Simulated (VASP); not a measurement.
Given:

```
CELL_PARAMETERS angstrom
      0.00000     3.10616     3.10616
      3.10616     0.00000     3.10616
      3.10616     3.10616     0.00000
ATOMIC_POSITIONS crystal
  Hg 0.00000 0.00000 0.00000
  Se 0.25000 0.25000 0.25000
```

Level of theory: SCAN meta-GGA, VASP's PBE PAW potentials (set 64) (plane waves; VASP). Numerical set-up: 520 eV cut-off, 10×10×10 Γ-centred mesh, first-order Methfessel-Paxton smearing of 0.10 eV, potentials Hg Se.

### Question
Give the stress tensor in GPa (positive for a compressed cell).

### Answer

```
-1.40   0.00   0.00
 0.00  -1.40   0.00
 0.00   0.00  -1.40
```
The pressure is its mean diagonal, -1.40 GPa.

The compound is HgSe in the zinc blende structure. This cell is one point of a volume scan, at 1.03 of the reference volume.
